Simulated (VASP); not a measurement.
```yaml
crystal:
  lattice:
    - [3.62540, 0.00000, 0.00000]
    - [0.00000, 2.56354, 0.00000]
    - [0.00000, 0.00000, 30.42439]
  atoms:
    - { symbol: B, position: [0.95088, 0.00000, 0.72479] }
    - { symbol: B, position: [0.50024, 0.50000, 0.69171] }
    - { symbol: B, position: [0.00108, 0.00000, 0.64724] }
    - { symbol: B, position: [0.50340, 0.50000, 0.60562] }
    - { symbol: B, position: [0.00312, 0.00000, 0.56328] }
    - { symbol: B, position: [0.50385, 0.50000, 0.52110] }
    - { symbol: B, position: [0.00385, 0.00000, 0.47890] }
    - { symbol: B, position: [0.50312, 0.50000, 0.43672] }
    - { symbol: B, position: [0.00340, 0.00000, 0.39438] }
    - { symbol: B, position: [0.50108, 0.50000, 0.35276] }
    - { symbol: B, position: [0.00024, 0.00000, 0.30829] }
    - { symbol: B, position: [0.45088, 0.50000, 0.27521] }
    - { symbol: N, position: [0.25738, 0.00000, 0.69089] }
    - { symbol: N, position: [0.76757, 0.50000, 0.73192] }
    - { symbol: N, position: [0.25344, 0.00000, 0.60556] }
    - { symbol: N, position: [0.75207, 0.50000, 0.64759] }
    - { symbol: N, position: [0.25373, 0.00000, 0.52112] }
    - { symbol: N, position: [0.75323, 0.50000, 0.56330] }
    - { symbol: N, position: [0.25323, 0.00000, 0.43670] }
    - { symbol: N, position: [0.75373, 0.50000, 0.47888] }
    - { symbol: N, position: [0.25207, 0.00000, 0.35241] }
    - { symbol: N, position: [0.75344, 0.50000, 0.39444] }
    - { symbol: N, position: [0.26757, 0.00000, 0.26808] }
    - { symbol: N, position: [0.75738, 0.50000, 0.30911] }
```

Calculation: PBE GGA, VASP's PBE PAW potentials (set 64) (plane waves; VASP). Numerical set-up: PREC = Normal, LREAL = Auto, 450 eV cut-off, 6×8×1 Γ-centred mesh, Gaussian smearing of 0.050 eV, potentials B N.

Task: Predict the energy per atom (σ→0).

Result: 
```
Item                                    Value
---------------------  ----------------------
energy per atom (σ→0)  -829.1 kJ/mol of atoms
```

Only differences to runs with the same potentials and settings are physical.

The cell is a thin slab with vacuum, built from BN (zinc blende): (110) face.
